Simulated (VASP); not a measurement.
## VASP 6.6.1 run: SrTiO3

INCAR

```
NELM = 120
GGA = PE
ENCUT = 520
LASPH = .TRUE.
NBANDS = 28
LCHARG = .FALSE.
LREAL = .FALSE.
SIGMA = 0.02
IBRION = -1
ISMEAR = -1
EDIFF = 1E-7
ALGO = Fast
ISIF = 2
PREC = Accurate
NSW = 0
LWAVE = .FALSE.
```

KPOINTS

```
KPOINTS created by Atomic Simulation Environment
0
Gamma
9 9 9
0 0 0
```

POSCAR

```
Sr Ti O
 1.0000000000000000
     3.7896459564999998    0.0000000000000000    0.0000000000000000
     0.0000000000000000    3.7896459564999998    0.0000000000000000
     0.0000000000000000    0.0000000000000000    3.9858217010999999
 Sr  Ti  O
   1   1   3
Cartesian
  0.0000000000000000  0.0000000000000000  0.0000000000000000
  1.8948229782499997  1.8948229782499997  1.9929108505499995
  1.8948229782499997  1.8948229782499997  0.0000000000000000
  1.8948229782499997  0.0000000000000000  1.9929108505499995
  0.0000000000000000  1.8948229782499997  1.9929108505499995
```

The recommended PBE PAW datasets give the neutral cell 40 valence electrons.

Command

```
mpirun -np 1 vasp_std
```

OSZICAR

```
N       E                     dE             d eps       ncg     rms          rms(c)
DAV:   1     0.434788048883E+03    0.43479E+03   -0.21480E+04  4204   0.160E+03
DAV:   2    -0.291594282979E+01   -0.43770E+03   -0.41757E+03  4688   0.443E+02
DAV:   3    -0.477387964472E+02   -0.44823E+02   -0.44426E+02  5716   0.137E+02
DAV:   4    -0.499150839140E+02   -0.21763E+01   -0.21716E+01  6376   0.259E+01
DAV:   5    -0.499650878680E+02   -0.50004E-01   -0.49991E-01  5676   0.345E+00    0.284E+01
RMM:   6    -0.397290231247E+02    0.10236E+02   -0.39470E+01  5512   0.374E+01    0.132E+01
RMM:   7    -0.396973866604E+02    0.31636E-01   -0.35712E+00  5940   0.129E+01    0.106E+01
RMM:   8    -0.398937859273E+02   -0.19640E+00   -0.25333E+00  6571   0.886E+00    0.367E+00
RMM:   9    -0.398297009703E+02    0.64085E-01   -0.61114E-01  6409   0.484E+00    0.158E+00
RMM:  10    -0.398484304778E+02   -0.18730E-01   -0.27011E-01  7111   0.233E+00    0.944E-01
...
RMM: 112    -0.398603038524E+02    0.81044E-06   -0.43432E-05  4485   0.243E-02    0.533E-03
RMM: 113    -0.398602999454E+02    0.39070E-05   -0.10223E-05  4406   0.237E-02    0.432E-03
RMM: 114    -0.398602991953E+02    0.75013E-06   -0.43071E-05  4250   0.229E-02    0.447E-03
RMM: 115    -0.398602949634E+02    0.42318E-05   -0.99551E-06  4202   0.229E-02    0.461E-03
RMM: 116    -0.398602940291E+02    0.93435E-06   -0.43112E-05  3899   0.225E-02    0.514E-03
RMM: 117    -0.398602896909E+02    0.43382E-05   -0.98285E-06  3825   0.224E-02    0.523E-03
RMM: 118    -0.398602885901E+02    0.11008E-05   -0.43280E-05  3923   0.224E-02    0.554E-03
RMM: 119    -0.398602841203E+02    0.44698E-05   -0.96401E-06  3868   0.224E-02    0.546E-03
RMM: 120    -0.398602829467E+02    0.11736E-05   -0.43550E-05  3875   0.224E-02
   1 F= -.39860283E+02 E0= -.39860283E+02  d E =-.100269E-10
```

Standard output (part)

```
...
 num prob  num prob  num prob  num prob  num prob  num prob  num prob  num prob  num prob  num prob WARNING in EDDRMM: call to ZHEGV failed, returncode =   8  4      5
 num prob WARNING in EDDRMM: call to ZHEGV failed, returncode =   6  3      8
 num prob  num prob  num prob  num prob  num prob  num prob  num prob  num prob  num prob RMM:  28    -0.398598548062E+02   -0.53889E-04   -0.71149E-04  6694   0.883E-02    0.296E-02
 num prob  num prob  num prob  num prob  num prob  num prob  num prob  num prob  num prob  num prob  num prob  num prob  num prob  num prob  num prob  num prob  num prob  num prob  num prob  num prob  num prob  num prob  num prob  num prob  num prob  num prob  num prob  num prob  num prob  num prob  num prob  num prob  num prob  num prob  num prob  num prob  num prob  num prob  num prob  num prob  num prob  num prob WARNING in EDDRMM: call to ZHEGV failed, returncode =   6  3      2
 num prob  num prob  num prob  num prob  num prob  num prob  num prob  num prob  num prob  num prob  num prob  num prob  num prob  num prob  num prob  num prob  num prob WARNING in EDDRMM: call to ZHEGV failed, returncode =   6  3      8
 num prob  num prob  num prob  num prob  num prob RMM:  29    -0.398598930895E+02   -0.38283E-04   -0.53591E-04  6187   0.828E-02    0.283E-02
 num prob  num prob  num prob  num prob  num prob  num prob WARNING in EDDRMM: call to ZHEGV failed, returncode =   6  3     10
 num prob  num prob  num prob  num prob  num prob  num prob  num prob  num prob  num prob  num prob  num prob  num prob WARNING in EDDRMM: call to ZHEGV failed, returncode =   8  4      7
 num prob  num prob  num prob  num prob  num prob  num prob  num prob  num prob  num prob  num prob  num prob  num prob  num prob  num prob  num prob  num prob  num prob  num prob  num prob RMM:  30    -0.398599379920E+02
```

It didn't converge.

The run took about 10 min on one core of a shared host (Intel Xeon Platinum 8488C) and held 0.25 GiB at most.
